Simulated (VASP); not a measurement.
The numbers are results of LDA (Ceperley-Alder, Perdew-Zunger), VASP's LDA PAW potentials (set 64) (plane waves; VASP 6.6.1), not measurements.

The input files of a VASP run:

**KPOINTS**
```
Automatic mesh
0
Gamma
5 5 5
0 0 0
```

INCAR:
```
SYSTEM = K2S
PREC = Accurate
ENCUT = 530
EDIFF = 1E-7
NELM = 100
ALGO = Normal
LREAL = .FALSE.
LASPH = .TRUE.
ISMEAR = 0
SIGMA = 0.05
LWAVE = .FALSE.
LCHARG = .FALSE.
IBRION = 6
ISIF = 3
NFREE = 2
POTIM = 0.015
NSW = 1
```

File POSCAR:
```
K2S
1
    0.0000000000     3.6022813587     3.6022813587
    3.6022813587     0.0000000000     3.6022813587
    3.6022813587     3.6022813587     0.0000000000
K S
2 1
Direct
  0.2500000000   0.2500000000   0.2500000000
  0.7500000000   0.7500000000   0.7500000000
  0.0000000000   0.0000000000   0.0000000000
```

POTCAR, in this order: K_sv S (LDA.64 set). Program: vasp_std.

The run wrote:

**OUTCAR**
```


   1 f  =    5.432141 THz    34.131150 2PiTHz  181.196728 cm-1    22.465521 meV

   2 f  =    5.432141 THz    34.131150 2PiTHz  181.196728 cm-1    22.465521 meV

   3 f  =    5.432141 THz    34.131150 2PiTHz  181.196728 cm-1    22.465521 meV

   4 f  =    4.027977 THz    25.308526 2PiTHz  134.358850 cm-1    16.658367 meV

   5 f  =    4.027977 THz    25.308526 2PiTHz  134.358850 cm-1    16.658367 meV

   6 f  =    4.027977 THz    25.308526 2PiTHz  134.358850 cm-1    16.658367 meV

   7 f/i=    0.003925 THz     0.024662 2PiTHz    0.130924 cm-1     0.016233 meV

   8 f/i=    0.003925 THz     0.024662 2PiTHz    0.130924 cm-1     0.016233 meV

   9 f/i=    0.003925 THz     0.024662 2PiTHz    0.130924 cm-1     0.016233 meV

 ELASTIC MODULI CONTR FROM IONIC RELAXATION (kBar)
 Direction    XX          YY          ZZ          XY          YZ          ZX
 --------------------------------------------------------------------------------
 XX          -0.0000     -0.0000     -0.0000      0.0000      0.0000      0.0000
 YY          -0.0000     -0.0000     -0.0000      0.0000      0.0000      0.0000
 ZZ          -0.0000     -0.0000     -0.0000     -0.0000      0.0000      0.0000
 XY           0.0000      0.0000     -0.0000    -46.8695      0.0000      0.0000
 YZ           0.0000      0.0000      0.0000      0.0000    -46.8695     -0.0000
 ZX           0.0000      0.0000      0.0000      0.0000     -0.0000    -46.8695
 --------------------------------------------------------------------------------

 TOTAL ELASTIC MODULI (kBar)
 Direction    XX          YY          ZZ          XY          YZ          ZX
 --------------------------------------------------------------------------------
 XX         397.5273    155.0370    155.0370     -0.0000      0.0000     -0.0000
 YY         155.0370    397.5273    155.0370      0.0000      0.0000     -0.0000
 ZZ         155.0370    155.0370    397.5273      0.0000     -0.0000      0.0000
 XY          -0.0000      0.0000      0.0000     98.6334      0.0000      0.0000
 YZ           0.0000      0.0000     -0.0000      0.0000     98.6334     -0.0000
 ZX          -0.0000     -0.0000      0.0000      0.0000     -0.0000     98.6334
 --------------------------------------------------------------------------------
```
(Selected blocks of OUTCAR.)

The compound is K2S in the antifluorite structure. It was relaxed first, which changed the volume by -8 %.
